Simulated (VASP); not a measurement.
These are PBE GGA, VASP's PBE PAW potentials (set 64) (plane waves; VASP) values and carry that method's errors.

The input files of a VASP run:

POSCAR:
```
ZnGeP2
1
   -2.7513196416     2.7513196416     5.4087156592
    2.7513196416    -2.7513196416     5.4087156592
    2.7513196416     2.7513196416    -5.4087156592
Zn Ge P
2 2 4
Direct
  0.0000000000   0.0000000000   0.0000000000
  0.7500000000   0.2500000000   0.5000000000
  0.5000000000   0.5000000000   0.0000000000
  0.2500000000   0.7500000000   0.5000000000
  0.8750000000   0.8707994515   0.4957994515
  0.1292005485   0.6250000000   0.0042005485
  0.3750000000   0.3792005485   0.5042005485
  0.6207994515   0.1250000000   0.9957994515
```

INCAR:
```
SYSTEM = ZnGeP2
PREC = Accurate; ENCUT = 500; LREAL = .False.
LASPH = .True.
EDIFF = 1E-6; NELM = 100; ALGO = Normal
LMAXMIX = 4
ISMEAR = 0; SIGMA = 0.05
GGA = PE
IBRION = 2; NSW = 40; ISIF = 3
EDIFFG = -0.02
LWAVE = .False.; LCHARG = .False.
```

File KPOINTS:
```
Automatic mesh
0
Gamma
6 6 6
0 0 0
```

POTCAR, in this order: Zn Ge_d P (PBE.64 set). Program: vasp_std.

The resulting files:

**OSZICAR**
```
       N       E                     dE             d eps       ncg     rms          rms(c)
DAV:   1     0.663950910249E+03    0.66395E+03   -0.32966E+04  3103   0.297E+03
DAV:   2     0.846873459909E+02   -0.57926E+03   -0.56408E+03  2580   0.793E+02
DAV:   3    -0.281144550727E+02   -0.11280E+03   -0.11068E+03  2836   0.204E+02
DAV:   4    -0.355101109388E+02   -0.73957E+01   -0.73626E+01  3168   0.583E+01
DAV:   5    -0.356879174338E+02   -0.17781E+00   -0.17758E+00  3096   0.967E+00    0.104E+01
DAV:   6    -0.345895167346E+02    0.10984E+01   -0.31929E+00  3572   0.341E+01    0.716E+00
DAV:   7    -0.345724779141E+02    0.17039E-01   -0.23958E+00  3088   0.790E+00    0.309E+00
DAV:   8    -0.345613555137E+02    0.11122E-01   -0.80684E-02  3178   0.202E+00    0.136E+00
DAV:   9    -0.345601255468E+02    0.12300E-02   -0.29365E-02  3400   0.136E+00    0.207E-01
DAV:  10    -0.345601878345E+02   -0.62288E-04   -0.29992E-03  3153   0.715E-01    0.107E-01
DAV:  11    -0.345604809185E+02   -0.29308E-03   -0.71040E-04  3021   0.221E-01    0.579E-02
DAV:  12    -0.345605483861E+02   -0.67468E-04   -0.12406E-04  3007   0.123E-01    0.129E-02
DAV:  13    -0.345605599732E+02   -0.11587E-04   -0.28117E-05  2730   0.289E-02    0.496E-03
DAV:  14    -0.345605611480E+02   -0.11748E-05   -0.22083E-06  2319   0.149E-02    0.181E-03
DAV:  15    -0.345605614242E+02   -0.27611E-06   -0.73762E-07  1649   0.579E-03
   1 F= -.34560561E+02 E0= -.34560561E+02  d E =-.345606E+02
       N       E                     dE             d eps       ncg     rms          rms(c)
DAV:   1    -0.345637812513E+02   -0.32201E-02   -0.49282E-02  3192   0.302E+00    0.384E-01
DAV:   2    -0.345613980272E+02    0.23832E-02   -0.97902E-03  3088   0.168E+00    0.166E-01
DAV:   3    -0.345609137261E+02    0.48430E-03   -0.73161E-04  3377   0.291E-01    0.755E-02
DAV:   4    -0.345607692155E+02    0.14451E-03   -0.16683E-04  3411   0.869E-02    0.198E-02
DAV:   5    -0.345607643183E+02    0.48972E-05   -0.20272E-05  3004   0.497E-02    0.123E-02
DAV:   6    -0.345607620708E+02    0.22475E-05   -0.72794E-06  2624   0.195E-02    0.349E-03
DAV:   7    -0.345607620051E+02    0.65633E-07   -0.36255E-07  1505   0.738E-03
   2 F= -.34560762E+02 E0= -.34560762E+02  d E =-.200581E-03
```

File OUTCAR:
```
------------------------ aborting loop because EDIFF is reached ----------------------------------------
  FORCE on cell =-STRESS in cart. coord.  units (eV):
  Direction    XX          YY          ZZ          XY          YZ          ZX
  --------------------------------------------------------------------------------------
  Total       -0.0804102     -0.0804102      0.0224826      0.0000000      0.0000000      0.0000000
  in kB       -0.7850078     -0.7850078      0.2194876      0.0000000      0.0000000      0.0000000
  external PRESSURE =      -0.4501760 kB  Pullay stress =       0.0000000 kB
  volume of cell :      164.11
      direct lattice vectors                 reciprocal lattice vectors
    -2.752351266  2.752351266  5.416015085     0.000000000  0.181662859  0.092318798
     2.752351266 -2.752351266  5.416015085     0.181662859  0.000000000  0.092318798
     2.752351266  2.752351266 -5.416015085     0.181662859  0.181662859  0.000000000
  FREE ENERGIE OF THE ION-ELECTRON SYSTEM (eV)
  ---------------------------------------------------
  free  energy   TOTEN  =       -34.5607620051 eV

  energy  without entropy=      -34.5607620051  energy(sigma->0) =      -34.56076201

 reached required accuracy - stopping structural energy minimisation
```
(Selected blocks of OUTCAR.)

File CONTCAR:
```
ZnGeP2
   1.00000000000000
    -2.7523512656860554    2.7523512656860554    5.4160150848810424
     2.7523512656860554   -2.7523512656860554    5.4160150848810424
     2.7523512656860554    2.7523512656860554   -5.4160150848810424
  Zn              Ge              P
     2     2     4
Direct
     1.0000000000000000    1.0000000000000000    1.0000000000000000
     0.7500000000000000    0.2500000000000000    0.5000000000000000
     0.5000000000000000    0.5000000000000000    1.0000000000000000
     0.2500000000000000    0.7500000000000000    0.5000000000000000
     0.8750000000000000    0.8709585546255230    0.4959585546255230
     0.1290414453744771    0.6250000000000000    0.0040414453744771
     0.3750000000000000    0.3790414453744770    0.5040414453744770
     0.6209585546255230    0.1250000000000000    0.9959585546255230
```

The compound is ZnGeP2 in the chalcopyrite structure. This run relaxes it. Symmetry was kept, so distortions that lower it aren't found.
